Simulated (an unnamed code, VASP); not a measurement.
## PbO: VASP beside the unnamed code

Aim: how closely do two programs agree when they are given the same cell, functional and k mesh? The cell is taken from a series of runs on this material, whose earlier steps may have relaxed, scaled, displaced or heated it; both programs get it as it stands.

Method: plane waves, with VASP 6.6.1 beside it; PBE0, in the unnamed code.

## Step 1: The starting structure

The cell holds 2 atoms: 1 Pb and 1 O. Cell: a = 3.617 Å, b = 3.617 Å, c = 25.000 Å, α = 90.0°, β = 90.0°, γ = 120.0°. Vacuum lies along c.

Structure file:

```
Pb O
1.0
     3.61688    0.00000    0.00000
    -1.80844    3.13231    0.00000
     0.00000    0.00000   25.00000
Pb O
1 1
Cartesian
  0.0000 2.0882 12.0406
  1.8084 1.0441 12.9594
```

## Step 2: VASP: single point, PBE0

A single point takes one fixed geometry, so differences don't come from the geometry; what else differs is listed under the comparison.

Lines of VASP's logs that name or quote its potential files are left out.

The run reads the wave functions of an earlier VASP run, which isn't shown here.

INCAR

```
SYSTEM = PbO
PREC = Accurate
ENCUT = 520
EDIFF = 1E-06
NELM = 100
ISMEAR = 0
SIGMA = 0.01
LREAL = .FALSE.
ALGO = Normal
LHFCALC = .TRUE.
AEXX = 0.25
GGA = PE
LASPH = .TRUE.
NBANDS = 16
PRECFOCK = Fast
LORBIT = 11
LWAVE = .FALSE.
LCHARG = .FALSE.
KPAR = 4
NCORE = 2
ISIF = 2
LDIPOL = .TRUE.
IDIPOL = 3
DIPOL = 0.5 0.5 0.5
LVHAR = .TRUE.
```

POSCAR

```
PbO
1.0
    3.6168750050      0.0000000000      0.0000000000
   -1.8084375025      3.1323056367      0.0000000000
    0.0000000000      0.0000000000     25.0000000000
Pb O
1 1
Direct
    0.3333333333      0.6666666667      0.4816239087
    0.6666666667      0.3333333333      0.5183760913
```

KPOINTS

```
Automatic mesh
0
Gamma
6 6 1
0 0 0
```

Potentials, in the order of the species: Pb_d and O (PBE family, release 64).

Command:

```bash
mpirun -np 8 vasp_std
```

Numbers of over 12 decimals in the logs are rounded to 6 here.

The log of the run:

```text
[banner, memory and clock lines left out]
running    8 mpi-ranks, on    1 nodes
 distrk:  each k-point on    2 cores,    4 groups
 distr:  one band on    2 cores,    1 groups

 POSCAR found type information on POSCAR PbO
 POSCAR found :  2 types and       2 ions
 LDA part: xc-table for (Slater+PW92), standard interpolation
 found WAVECAR, reading the header
 POSCAR, INCAR and KPOINTS ok, starting setup
 FFT: planning ... GRIDC
 FFT: planning ... GRID_SOFT
 FFT: planning ... GRID
 reading WAVECAR
 the WAVECAR file was read successfully
 initial charge from wavefunction
 entering main loop
       N       E                     dE             d eps       ncg     rms          rms(c)
DAV:   1    -0.135093640412E+02   -0.13509E+02   -0.49367E-01   264   0.852E+00    0.573E-01
DAV:   2    -0.135188312520E+02   -0.94672E-02   -0.62122E-02   264   0.169E+00    0.384E-01
DAV:   3    -0.135171875682E+02    0.16437E-02   -0.93296E-03   320   0.722E-01    0.270E-01
DAV:   4    -0.135162940435E+02    0.89352E-03   -0.10515E-03   248   0.404E-01    0.151E-01
DAV:   5    -0.135160214286E+02    0.27261E-03   -0.96278E-04   288   0.271E-01    0.694E-02
DAV:   6    -0.135159546881E+02    0.66740E-04   -0.83275E-05   320   0.963E-02    0.405E-02
DAV:   7    -0.135159251943E+02    0.29494E-04   -0.42999E-05   304   0.601E-02    0.262E-02
DAV:   8    -0.135159123991E+02    0.12795E-04   -0.91636E-06   264   0.259E-02    0.163E-02
DAV:   9    -0.135159055844E+02    0.68148E-05   -0.52436E-06   248   0.196E-02    0.910E-03
DAV:  10    -0.135159039501E+02    0.16342E-05   -0.15801E-06   208   0.780E-03    0.608E-03
DAV:  11    -0.135159042157E+02   -0.26555E-06   -0.10115E-06   208   0.573E-03
   1 F= -.13515904E+02 E0= -.13515904E+02  d E =-.932697E-50
```

Parts of OUTCAR (step 2):

```text
ion  position               nearest neighbor table
   1  0.333  0.667  0.482-   2 2.28   2 2.28   2 2.28
   2  0.667  0.333  0.518-   1 2.28   1 2.28   1 2.28

  LATTYP: Found a hexagonal cell.
 ALAT       =     3.6168750050
 C/A-ratio  =     6.9120442275

 Subroutine GETGRP returns: Found  6 space group operations
 (whereof  6 operations were pure point group operations)

The static configuration has the point symmetry C_3v.

 Found      7 irreducible k-points:

   k-points           NKPTS =      7   k-points in BZ     NKDIM =     36   number of bands    NBANDS=     16

   dimension x,y,z NGX =    28 NGY =   28 NGZ =  192
   dimension x,y,z NGXF=    56 NGYF=   56 NGZF=  384

   ENCUT  =  520.0 eV  38.22 Ry    6.18 a.u.   6.72  6.72 46.48*2*pi/ulx,y,z

   NELECT =      20.0000    total number of electrons

 k-points in reciprocal lattice and weights: Automatic mesh
   0.00000000  0.00000000  0.00000000       0.028
   0.16666667  0.00000000  0.00000000       0.167
   0.33333333 -0.00000000  0.00000000       0.167
   0.50000000  0.00000000  0.00000000       0.083
   0.16666667  0.16666667  0.00000000       0.167
   0.33333333  0.16666667  0.00000000       0.333
   0.33333333  0.33333333  0.00000000       0.056

  exchange ACFDT corr.  =         0.00000000  see jH, gK, PRB 81, 115126

 dipolmoment           0.000000      0.000000      0.190006 electrons x Angstroem

 average (electrostatic) potential at core
       1 -94.2850       2 -71.3429

 E-fermi :  -5.3436

 k-point     1 :       0.0000    0.0000    0.0000
  band No.  band energies     occupation
    ...
      6     -22.2019      2.00000
      7     -12.3665      2.00000
      8      -6.9782      2.00000
      9      -6.9781      2.00000
     10      -6.1509      2.00000
     11      -2.1154      0.00000
     12       0.1402      0.00000
     13       0.8360      0.00000
     14       1.9534      0.00000
     15       2.6984      0.00000
    ...

 k-point     2 :       0.1667    0.0000    0.0000
  band No.  band energies     occupation
    ...
      6     -21.9984      2.00000
      7     -12.3549      2.00000
      8      -7.7234      2.00000
      9      -7.2031      2.00000
     10      -5.7663      2.00000
     11      -1.3488      0.00000
     12       0.5719      0.00000
     13       1.2492      0.00000
     14       2.1054      0.00000
     15       2.5226      0.00000
    ...

 k-point     3 :       0.3333   -0.0000    0.0000
  band No.  band energies     occupation
    ...
      6     -21.5846      2.00000
      7     -12.5790      2.00000
      8      -8.1616      2.00000
      9      -7.6407      2.00000
     10      -5.5699      2.00000
     11      -0.7353      0.00000
     12       0.6891      0.00000
     13       1.8798      0.00000
     14       2.5644      0.00000
     15       3.6027      0.00000
    ...

  Total       -1.0682886     -1.0682886     -0.4555046      0.0000000      0.0000000     -0.0000000
  in kB       -6.0431244     -6.0431244     -2.5767110      0.0000000      0.0000000     -0.0000000
  external PRESSURE =      -4.8876533 kB  Pullay stress =       0.0000000 kB

  energy-cutoff  :      520.00
  volume of cell :      283.23
      direct lattice vectors                 reciprocal lattice vectors
     3.616875005  0.000000000  0.000000000     0.276481769  0.159626824  0.000000000
    -1.808437502  3.132305637  0.000000000     0.000000000  0.319253648  0.000000000
     0.000000000  0.000000000 25.000000000     0.000000000  0.000000000  0.040000000

 POSITION                                       TOTAL-FORCE (eV/Angst)
 -----------------------------------------------------------------------------------
     -0.00000      2.08820     12.04060         0.000000     -0.000000      0.456532
      1.80844      1.04410     12.95940        -0.000000      0.000000     -0.456532
 -----------------------------------------------------------------------------------
    total drift:                                0.000015     -0.000006     -0.001666

  FREE ENERGIE OF THE ION-ELECTRON SYSTEM (eV)
  ---------------------------------------------------
  free  energy   TOTEN  =       -13.5159042157 eV

  energy  without entropy=      -13.5159042157  energy(sigma->0) =      -13.51590422

 vacuum level on the upper side and lower side of the slab         2.930        -0.104

 total charge
# of ion       s       p       d       tot
------------------------------------------
    1        1.400   0.618   9.869  11.888
    2        1.583   3.364   0.000   4.947
--------------------------------------------------
tot          2.984   3.982   9.869  16.835

[... 3 further parts left out ...]
```

The k-mesh is coarse for unscreened exact exchange, which converges slowly with it.

## Step 3: unnamed code: single point, PBE0

The unnamed code runs on its default PAW (the set named soft_2) files.

The same cell, functional and mesh now go to the unnamed code, which takes its cutoff from its data sets.

input.yaml

```yaml
crystal:
  lattice:
    - [3.616875005, 0.0, 0.0]
    - [-1.8084375025, 3.1323056367, 0.0]
    - [0.0, 0.0, 25.0]
  atoms:
    - { symbol: Pb, position: [0.3333333333, 0.6666666667, 0.4816239087] }
    - { symbol: O, position: [0.6666666667, 0.3333333333, 0.5183760913] }
  periodic: [true, true, false]
kpoints:
  mp_grid: { grid: [6, 6, 1] }
  band_path:
    path:
      - [0.0, 0.0, 0.0]
      - [0.5, 0.0, 0.0]
      - [0.3333333333, 0.3333333333, 0.0]
      - [0.2, 0.2, 0.0]
    npoints: 1
hamiltonian:
  xc: pbe0
scf:
  occupations: { method: fixed }
  n_extra_bands: 4
output:
  eigenvalues: true
```

Command:

```bash
dft run input.yaml --threads 4 --pin off --max-ram 13824MiB --backend cpu --events-out ev --progress --plain --runs-dir out
```

The log of the run:

```text
scf.n_extra_bands = 4 over 10 filled bands (N_el = 20.0): the run solves 14 bands
Engine: dft, aarch64-unknown-linux-gnu
Pseudopotentials: kind: paw
Pseudopotential: Pb, paw, valence charge 14, recommended cutoff 420 eV (normal), Pb.paw
Pseudopotential: O, paw, valence charge 6, recommended cutoff 420 eV (normal), O.paw
Functional definition: PBE0
  parameter a = 0.25
  parameter kappa = 0.804
  parameter beta = 0.066725
  exchange = (1 - a)*pbe_x(kappa = kappa, mu = beta*pi^2/3) + a*exact_x
  correlation = pbe_c(beta = beta)
davidson cushion auto → on  (no smearing: the cushion is to keep the highest requested band from converging to the state above it; pin scf.eigensolver.cushion to override)
Crystal: 2 atoms, lattice volume = 283.229 Å³
Basis set: ecut = 420 eV, 5507 PW (Γ)
Bands: 14, of which v1, the nominal top of the filled ones, is band 10 counted from 1 (9 counted from 0)
Symmetry: 6 space group operations
Space group: P3m1 (ITA 156), of the structure as read, at distance tolerance 6.6e-5 Å
k-points: 7 of 36 (time reversal used)
Non-local potential: Pb, projectors of the file, l = 0: 2, l = 1: 2, l = 2: 2, l = 3: 2
Non-local potential: O, projectors of the file, l = 0: 2, l = 1: 2, l = 2: 1
PAW form: soft (Blöchl's): semilocal exchange-correlation on the pseudo side does not see the compensation charge
PAW frozen core: Pb, regenerated for the run's functional, and the local potential with it (the file was generated under x = pbe(κ = 0.804, μ = 0.219515), c = pbe(β = 0.066725))
PAW frozen core: O, regenerated for the run's functional, and the local potential with it (the file was generated under x = pbe(κ = 0.804, μ = 0.219515), c = pbe(β = 0.066725))
PAW one-centre angular grid: Pb, 590 points (default); XC on 64 Gauss nodes
PAW one-centre angular grid: O, 110 points (default); XC on 64 Gauss nodes
Initial density: superposition of atomic densities (neutral atoms: chi_scale 0, normalization atom), corrected by the library's trained network
Initial wavefunctions: pseudopotential atomic-orbital guess
Functional: x = pbe(κ = 0.804, μ = 0.219515), c = pbe(β = 0.066725), warm-up for x = 0.75 pbe(κ = 0.804, μ = 0.219515) + 0.25 exact, c = pbe(β = 0.066725)
SCF iter   1: F=—  HF=-12472.900370 eV  |F-HF|=—  |Δ(HF+E_count)|=         —  Δρ=2.07e-3  dr2=1.84e-2  ethr=1.77e-3  ⟨swp⟩=16.3  Hψ=585  notcnv=0
preconditioner: auto → none  [insulator: Δε(μ)=1.833 eV  Ē_g=15.722 eV  n_scr=12 (ndim 8)  ℏωp=9.9 eV  f_vac=0.801]
SCF iter   2: F=—  HF=-12472.908316 eV  |F-HF|=—  |Δ(HF+E_count)|=   7.95e-3  Δρ=3.14e-3  dr2=6.31e-2  ethr=9.22e-5  ⟨swp⟩=5.9  Hψ=341  notcnv=0  defer=3
SCF iter   3: F=—  HF=-12472.899923 eV  |F-HF|=—  |Δ(HF+E_count)|=   8.39e-3  Δρ=1.01e-3  dr2=3.46e-3  ethr=9.22e-5  ⟨swp⟩=3.9  Hψ=278  notcnv=0  defer=1
iter 4 solved again at ethr=1.05e-6 eV; its pass at ethr=1.73e-5 eV (dr2=2.10e-4 eV) is discarded
SCF iter   4: F=-12472.899797 eV  HF=-12472.899857 eV  |F-HF|=5.99e-5  |Δ(HF+E_count)|=   6.60e-5  Δρ=2.49e-4  dr2=2.37e-4  ethr=1.05e-6  ⟨swp⟩=4.1  Hψ=546  notcnv=0  defer=5
SCF 1 stopped early in 4 iterations: F = -12472.899797 eV  dr2 = 2.37e-4
  greatest PAW one-centre occupation: 0.980 electrons in one spin orbital (limit 2), on the Pb atom at site 0 (counted from 0), in its partial waves of l = 2
Initial density: handed on by an earlier stage of this run
Initial wavefunctions: those handed on with the density
Functional: x = 0.75 pbe(κ = 0.804, μ = 0.219515) + 0.25 exact, c = pbe(β = 0.066725)
Exchange kernel: α = 0.2500, full range, Wigner–Seitz truncation, v(0) = 16114.8032 eV·Å³, q-mesh 6×6×1, nearest image of the exchange supercell L = 21.70 Å, pair-density grid 18×18×120, without the augmentation charges, whose exchange is taken in its separable form by FFT convolution over the k-point mesh (sized by the pseudopotential files, 24×24×180 at the most)
Frozen-core exchange: fock
SCF iter   1: F=—  HF=-12473.080062 eV  |F-HF|=—  |Δ(HF+E_count)|=         —  Δρ=3.59e-3  dr2=6.73e-2  ethr=1.18e-5  ⟨swp⟩=11.7  Hψ=561  notcnv=1
preconditioner: auto → none  [insulator: Δε(μ)=3.433 eV  Ē_g=18.323 eV  n_scr=12 (ndim 8)  ℏωp=9.9 eV  f_vac=0.803]
SCF iter   2: F=—  HF=-12473.083474 eV  |F-HF|=—  |Δ(HF+E_count)|=   3.41e-3  Δρ=4.98e-3  dr2=1.07e-1  ethr=1.18e-5  ⟨swp⟩=6.9  Hψ=472  notcnv=0  defer=6
SCF iter   3: F=—  HF=-12473.065232 eV  |F-HF|=—  |Δ(HF+E_count)|=   1.82e-2  Δρ=1.23e-3  dr2=5.01e-3  ethr=1.18e-5  ⟨swp⟩=5.3  Hψ=412  notcnv=0  defer=1
SCF iter   4: F=—  HF=-12473.075983 eV  |F-HF|=—  |Δ(HF+E_count)|=   1.08e-2  Δρ=7.05e-4  dr2=1.80e-3  ethr=1.18e-5  ⟨swp⟩=4.4  Hψ=318  notcnv=0  defer=1
SCF iter   5: F=—  HF=-12473.075530 eV  |F-HF|=—  |Δ(HF+E_count)|=   4.53e-4  Δρ=9.20e-5  dr2=6.80e-5  ethr=7.61e-6  ⟨swp⟩=3.6  Hψ=248  notcnv=0  defer=4
SCF iter   6: F=—  HF=-12473.075810 eV  |F-HF|=—  |Δ(HF+E_count)|=   2.80e-4  Δρ=1.15e-4  dr2=3.68e-5  ethr=4.90e-8  ⟨swp⟩=5.6  Hψ=448  notcnv=0  defer=5
SCF iter   7: F=-12473.075803 eV  HF=-12473.075804 eV  |F-HF|=4.41e-7  |Δ(HF+E_count)|=   5.94e-6  Δρ=3.38e-5  dr2=6.67e-6  ethr=4.90e-8  ⟨swp⟩=4.4  Hψ=281  notcnv=0  defer=2
SCF 2 stopped early in 7 iterations: F = -12473.075803 eV  dr2 = 6.67e-6
  greatest PAW one-centre occupation: 0.981 electrons in one spin orbital (limit 2), on the Pb atom at site 0 (counted from 0), in its partial waves of l = 2
hybrid outer 1: dexx = +1.369e-2 eV, tail = 2.87e-5 eV
Exchange kernel: α = 0.2500, full range, Wigner–Seitz truncation, v(0) = 16114.8032 eV·Å³, q-mesh 6×6×1, nearest image of the exchange supercell L = 21.70 Å, pair-density grid 18×18×120, without the augmentation charges, whose exchange is taken in its separable form by FFT convolution over the k-point mesh (sized by the pseudopotential files, 24×24×180 at the most)
Frozen-core exchange: fock
SCF iter   1: F=—  HF=-12473.075734 eV  |F-HF|=—  |Δ(HF+E_count)|=         —  Δρ=2.65e-5  dr2=2.56e-6  ethr=7.16e-7  ⟨swp⟩=2.7  Hψ=231  notcnv=0
preconditioner: auto → none  [insulator: Δε(μ)=3.343 eV  Ē_g=18.235 eV  n_scr=12 (ndim 8)  ℏωp=9.9 eV  f_vac=0.804]
iter 2 solved again at ethr=2.74e-10 eV; its pass at ethr=1.14e-8 eV (dr2=5.48e-8 eV) is discarded
SCF iter   2: F=—  HF=-12473.075734 eV  |F-HF|=—  |Δ(HF+E_count)|=   3.38e-7  Δρ=7.03e-6  dr2=2.71e-7  ethr=2.74e-10  ⟨swp⟩=3.7  Hψ=643  notcnv=0  defer=2
SCF iter   3: F=-12473.075735 eV  HF=-12473.075735 eV  |F-HF|=2.82e-8  |Δ(HF+E_count)|=   9.38e-7  Δρ=5.41e-6  dr2=6.64e-8  ethr=2.74e-10  ⟨swp⟩=5.0  Hψ=391  notcnv=0  defer=1
SCF 3 converged in 3 iterations: F = -12473.075735 eV  dr2 = 6.64e-8
hybrid outer 2: dexx = +1.193e-6 eV, tail = 1.56e-7 eV, Δε = 3.57e-3 eV (about 3.28e-4 eV left of the loop's levels)
NSCF: frozen V_eff on 4 k-points
hybrid SCF converged: 2 outer / 10 inner (+4 warm-up), last move |dexx| = 1.19e-6 eV, tail = 1.56e-7 eV
Stability not checked: this state was not tested for a lower state beside it, because the functional holds exact exchange (a hybrid, or Hartree-Fock), whose exchange loop this test does not read (fock_operator; see scf.lower_state_search)
Free energy (F): -12473.075735 eV
Frozen-core exchange: fock
Harris-Foulkes:  -12473.075735 eV  (|F-HF|=2.82e-8)
Internal energy: -12473.075735 eV  (E = F + TS)
E sigma→0 (E₀):  -12473.075735 eV
Fermi energy:    -6.867724 eV
--- Per-component energies (eV) ---
  E_band       = -367.177742
  E_kinetic    = 462.046044
  E_local      = -18950.294470  (includes V_loc(G=0)·N_el)
  E_nonlocal   = 397.795200
  E_hartree    = 9182.523343
  E_xc         = -225.523818
  E_vxc        = -173.390821  (∫ρ·V_xc dr)
  E_exx        = -58.561193  (= α·E_x^exact, valence–valence)
  E_paw        = -10574.939499  (= ΣΔE_a)
  E_vpaw       = -351.269389  (= ΣTr[D̂ρ^β])
  E_aug_tail   = 0.002370  (compensation charges beyond the density's cutoff)
  E_ewald      = 7293.533528
  E_core_change = 0.342759  (= ΣΔE_core)
  E_smearing   = -0.000000  (= −TS)
  E_closure    = 0.000000  (closes the sum)
  Σ components = -12473.075735   (vs F -12473.075735, Δ=-1.82e-12)
--- Band table (eV; the first three rows and the last of 7) ---
  k-point 0: bands = [... 6 lower, -13.7818, -8.3907, -8.3907, -7.5655, -3.5235, -1.2560, -0.2936, 1.1770]
  k-point 1: bands = [... 6 lower, -13.7667, -9.1372, -8.6159, -7.1846, -2.7570, -0.8207, 0.0982, 0.8080]
  k-point 2: bands = [... 6 lower, -13.9827, -9.5824, -9.0538, -6.9898, -2.1441, -0.7328, 0.5082, 1.4160]
  k-point 6: bands = [... 6 lower, -14.1237, -10.5721, -8.8703, -6.8677, -1.4711, -0.5309, 0.6528, 3.2625]
  the weakly bound empty levels are not read free of the cell's end (exact_exchange)
```

It took 58 s on 4 threads of Arm Neoverse V1, shared host; peak memory 1.6 GiB.

## Step 4: Comparison

Known differences besides the potentials themselves: exact exchange at q = 0 is treated differently, which shows on coarse meshes; VASP keeps PBE cores, the unnamed code makes them for the functional; fixed occupations in the unnamed code, narrow Gaussian smearing in VASP; the unnamed code cuts the interaction across the vacuum, VASP repeats the sheet with a dipole correction (LDIPOL); the cutoff is 420 eV in the unnamed code and 520 eV in VASP; VASP takes a coarser grid for exact exchange (PRECFOCK = Fast). Total energies have different zeros and are not compared.

The two programs side by side:

```csv
quantity,unnamed code,VASP,difference
gap on the k mesh (eV),3.344,3.332,+0.013
```

A gap on the mesh is an upper bound, since the band edges may lie between its points; neither run holds spin-orbit coupling, which can move the band edges of a compound of Pb. Where the cell holds vacuum, a pressure given here is an average over it and none of the material.

## Step 5: Outcome

- difference in gap on the k mesh (single point, PBE0): 0.013 eV

**Reading.** The difference in gap on the k mesh is 0.013 eV (single point, PBE0), within the 0.08 eV picked in this series as the mark of a large difference. Such differences can come from data sets, numerical settings and the points named under the comparisons, not from the functional's error against experiment.

[Lines on the potential files, build, host, timing and source positions are cut from VASP's logs without a mark.]

[Logs are printed without paths, hosts, clocks, repeated set-up lines and the standing remarks that a program may print on its own settings, such as how far it seeks lower states.]

[Hosts, paths, dates, database ids (printed as entryN), source tags and the programs' standing remarks are cut or masked in the printed files.]

[VASP runs that did not converge can be left out without a line of their own.]
